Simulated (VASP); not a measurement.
Calculation: HSE06 screened hybrid, VASP's PBE PAW potentials (set 64) (plane waves; VASP).

The input files of a VASP run:

INCAR:
```
! general
SYSTEM  =C35Si36
PREC    =Normal
ENCUT   =400
LREAL   =Auto
LASPH   =.TRUE.
ISYM    =0
NELECT  =285.0

! electronic loop
EDIFF   =1E-5
NELM    =50
NELMIN  =4
ALGO    =Normal

! smearing
ISMEAR  =0
SIGMA   =0.05

! functional
GGA     =PE
LHFCALC =.TRUE.
AEXX    =0.25
HFSCREEN=0.2
PRECFOCK=Fast

! spin
ISPIN   =2
MAGMOM  =71*0.0423
NUPDOWN =3

! ions
ISIF    =0

! output
LWAVE   =.FALSE.
LCHARG  =.FALSE.
LORBIT  =10
```

KPOINTS:
```
K-points
0
gamma
  1 1 1
```

POSCAR:
```
C35Si36
1
    4.6409808259    -8.0384148409     0.0000000000
    4.6409808259     8.0384148409     0.0000000000
    0.0000000000     0.0000000000    10.1276834094
Si C
36 35
Direct
  0.9995123938   0.9998231938   0.0004924826
  0.9991253656   0.9993574435   0.5008447030
  0.2218993493   0.1109468847   0.7504248792
  0.1109433852   0.2218869230   0.2511766770
  0.9996199546   0.3325808262   0.0005174268
  0.9991133561   0.3321866546   0.5008227908
  0.2218258425   0.4436355221   0.7504278095
  0.1106999068   0.5550433772   0.2514103472
  0.9995955014   0.6663091665   0.0005768981
  0.9984793171   0.6655017938   0.5013880362
  0.2217221199   0.7772702240   0.7506025882
  0.1106756065   0.8885602508   0.2514479923
  0.3331290164   0.9998822872   0.0005508213
  0.3332096645   0.0001960390   0.5012821789
  0.5554086077   0.1107748302   0.7504460718
  0.4444164539   0.2225711333   0.2514097064
  0.3335251082   0.3332050775   0.0000808563
  0.3449356552   0.3387518290   0.5006875998
  0.5552533139   0.4438066172   0.7456103102
  0.4443353691   0.5547306780   0.2514469501
  0.3331373397   0.6662843011   0.0005502312
  0.3331189665   0.6655373583   0.5013418163
  0.5554102288   0.7770117183   0.7505001814
  0.4442928730   0.8886554813   0.2513052870
  0.6668714947   0.9997656001   0.0005031799
  0.6665284448   0.9991489611   0.5008243752
  0.8885091529   0.1105131133   0.7511793877
  0.7773052174   0.2217340561   0.2511209844
  0.6662227672   0.3331311354   0.0002185394
  0.6598008748   0.3384431976   0.5007035274
  0.8881756743   0.4435775336   0.7505506826
  0.7766623221   0.5545728429   0.2514444347
  0.6661000718   0.6657234014   0.0002065931
  0.6595765481   0.6527548411   0.5008397092
  0.8881326220   0.7771052895   0.7505365767
  0.7770974639   0.8878729700   0.2512195363
  0.9996085460   0.9994609872   0.8132547154
  0.9994536854   0.9995165925   0.3130935564
  0.2211545366   0.1102409307   0.5623032831
  0.1110065212   0.2219042096   0.0614708552
  0.9995900209   0.3327298364   0.8132763885
  0.9995651908   0.3328199859   0.3131129218
  0.2209868075   0.4433823574   0.5622962917
  0.1107735451   0.5551442258   0.0619839027
  0.9996227027   0.6661227178   0.8131996501
  0.9993453792   0.6660910046   0.3133030370
  0.2215153024   0.7770714470   0.5614407622
  0.1107839562   0.8886247210   0.0620214620
  0.3329241648   0.9995209316   0.8131537214
  0.3331181729   0.9999207422   0.3132417886
  0.5552677779   0.1098009241   0.5623462280
  0.4441558426   0.2218082938   0.0614382194
  0.3325591702   0.3326387358   0.8128400578
  0.3326883096   0.3327481482   0.3110514784
  0.4440169251   0.5552045720   0.0614725107
  0.3329028380   0.6661762024   0.8132005539
  0.3331390512   0.6662481724   0.3132279594
  0.5552049992   0.7771268238   0.5623786244
  0.4443171928   0.8886706341   0.0618769485
  0.6662956264   0.9993845340   0.8132758755
  0.6663654152   0.9993965942   0.3131145578
  0.8882790597   0.1103182273   0.5619932457
  0.7775480040   0.2218474124   0.0614745134
  0.6665096990   0.3324306497   0.8130207365
  0.6664119904   0.3326157001   0.3109494579
  0.8883074993   0.4432996096   0.5624180948
  0.7776165927   0.5551892737   0.0614598686
  0.6664836754   0.6664646236   0.8130784825
  0.6661565614   0.6660435483   0.3111514511
  0.8882729391   0.7773800396   0.5624082718
  0.7773939493   0.8882150384   0.0615463599
```

POTCAR, in this order: Si C (PBE.64 set). Program: vasp_gam. Read from the step before: WAVECAR.

Output of the run:

**OSZICAR**
```
       N       E                     dE             d eps       ncg     rms          rms(c)
DAV:   1    -0.595377575789E+03   -0.59538E+03   -0.11171E+01   720   0.781E+00    0.156E+01
DAV:   2    -0.595463277887E+03   -0.85702E-01   -0.31257E-01   784   0.119E+00    0.113E+01
DAV:   3    -0.595446471028E+03    0.16807E-01   -0.16290E-02   840   0.274E-01    0.663E+00
DAV:   4    -0.595439961505E+03    0.65095E-02   -0.45852E-03   828   0.140E-01    0.382E+00
DAV:   5    -0.595437909525E+03    0.20520E-02   -0.12580E-03   808   0.736E-02    0.218E+00
DAV:   6    -0.595437234919E+03    0.67461E-03   -0.29292E-04   800   0.377E-02    0.124E+00
DAV:   7    -0.595437014706E+03    0.22021E-03   -0.88681E-05   808   0.223E-02    0.711E-01
DAV:   8    -0.595436946258E+03    0.68448E-04   -0.26178E-05   548   0.132E-02    0.412E-01
DAV:   9    -0.595436926237E+03    0.20021E-04   -0.11582E-05   440   0.947E-03    0.233E-01
DAV:  10    -0.595436921564E+03    0.46732E-05   -0.36351E-06   428   0.529E-03
   1 F= -.59543692E+03 E0= -.59543692E+03  d E =-.308708E-15  mag=     3.0000
```

### OUTCAR
```
------------------------ aborting loop because EDIFF is reached ----------------------------------------
  volume of cell :      755.65
      direct lattice vectors                 reciprocal lattice vectors
     4.640980826 -8.038414841  0.000000000     0.107735847 -0.062201318  0.000000000
     4.640980826  8.038414841  0.000000000     0.107735847  0.062201318  0.000000000
     0.000000000  0.000000000 10.127683409     0.000000000  0.000000000  0.098739263
  FREE ENERGIE OF THE ION-ELECTRON SYSTEM (eV)
  ---------------------------------------------------
  free  energy   TOTEN  =      -595.4369215641 eV

  energy  without entropy=     -595.4369215641  energy(sigma->0) =     -595.43692156

  exchange ACFDT corr.  =         0.00000000  see jH, gK, PRB 81, 115126

 total charge

# of ion       s       p       d       tot
------------------------------------------
    1        0.706   0.985   0.000   1.691
    2        0.710   0.979   0.000   1.688
    3        0.709   0.982   0.000   1.691
    4        0.710   0.980   0.000   1.690
    5        0.706   0.986   0.000   1.691
    6        0.710   0.979   0.000   1.688
    7        0.709   0.982   0.000   1.691
    8        0.708   0.980   0.000   1.688
    9        0.706   0.985   0.000   1.691
   10        0.708   0.983   0.000   1.690
   11        0.708   0.980   0.000   1.688
   12        0.708   0.980   0.000   1.688
   13        0.706   0.985   0.000   1.690
   14        0.708   0.983   0.000   1.690
   15        0.709   0.982   0.000   1.691
   16        0.708   0.981   0.000   1.689
   17        0.707   0.984   0.000   1.690
   18        0.729   0.898   0.000   1.627
   19        0.726   0.918   0.000   1.644
   20        0.708   0.982   0.000   1.689
   21        0.706   0.985   0.000   1.691
   22        0.707   0.983   0.000   1.690
   23        0.709   0.982   0.000   1.691
   24        0.708   0.980   0.000   1.688
   25        0.706   0.986   0.000   1.691
   26        0.710   0.979   0.000   1.688
   27        0.709   0.981   0.000   1.690
   28        0.710   0.980   0.000   1.690
   29        0.707   0.984   0.000   1.690
   30        0.728   0.898   0.000   1.626
   31        0.709   0.982   0.000   1.691
   32        0.708   0.981   0.000   1.689
   33        0.707   0.984   0.000   1.691
   34        0.729   0.897   0.000   1.626
   35        0.709   0.982   0.000   1.691
   36        0.710   0.980   0.000   1.690
   37        0.827   1.728   0.000   2.554
   38        0.827   1.727   0.000   2.554
   39        0.830   1.703   0.000   2.533
   40        0.829   1.722   0.000   2.551
   41        0.827   1.728   0.000   2.555
   42        0.827   1.727   0.000   2.554
   43        0.830   1.703   0.000   2.533
   44        0.827   1.723   0.000   2.550
   45        0.826   1.726   0.000   2.553
   46        0.826   1.725   0.000   2.551
   47        0.827   1.724   0.000   2.551
   48        0.827   1.723   0.000   2.551
   49        0.826   1.726   0.000   2.552
   50        0.826   1.725   0.000   2.551
   51        0.830   1.703   0.000   2.533
   52        0.828   1.725   0.000   2.553
   53        0.829   1.714   0.000   2.543
   54        0.831   1.721   0.000   2.552
   55        0.828   1.724   0.000   2.553
   56        0.826   1.726   0.000   2.552
   57        0.826   1.725   0.000   2.551
   58        0.830   1.702   0.000   2.532
   59        0.827   1.723   0.000   2.551
   60        0.827   1.727   0.000   2.554
   61        0.827   1.727   0.000   2.554
   62        0.828   1.729   0.000   2.557
   63        0.829   1.722   0.000   2.552
   64        0.829   1.714   0.000   2.543
   65        0.831   1.720   0.000   2.552
   66        0.830   1.703   0.000   2.533
   67        0.828   1.725   0.000   2.553
   68        0.829   1.714   0.000   2.544
   69        0.831   1.720   0.000   2.551
   70        0.830   1.702   0.000   2.532
   71        0.829   1.722   0.000   2.551
--------------------------------------------------
tot         54.555  95.235   0.000 149.789

 magnetization (x)

# of ion       s       p       d       tot
------------------------------------------
    1        0.001   0.001   0.000   0.002
    2       -0.001   0.006   0.000   0.004
    3        0.000   0.000   0.000   0.000
    4        0.004   0.008   0.000   0.012
    5        0.001   0.001   0.000   0.002
    6       -0.001   0.006   0.000   0.004
    7        0.000   0.000   0.000   0.000
    8        0.000   0.000   0.000   0.000
    9        0.000   0.000   0.000   0.001
   10        0.001   0.000   0.000   0.001
   11       -0.000  -0.000   0.000  -0.000
   12        0.000   0.000   0.000   0.000
   13        0.000   0.000   0.000   0.001
   14        0.001   0.000   0.000   0.001
...
```
(Selected blocks of OUTCAR.)

The cell is charged, with a uniform compensating background. The supercell is sampled at Γ alone, which is coarse: total energies, pressure and levels can be off, energies of defects by several tenths of an eV.

The cell is a supercell with a defect, built from SiC (4h): vac_C, charge -1. NUPDOWN holds the total moment at 3 μB, a quartet. The negative carbon vacancy in 4H-SiC is known to have a doublet ground state, so this energy shouldn't be taken as that of the ground state. The cell's shape comes from a PBE relaxation.
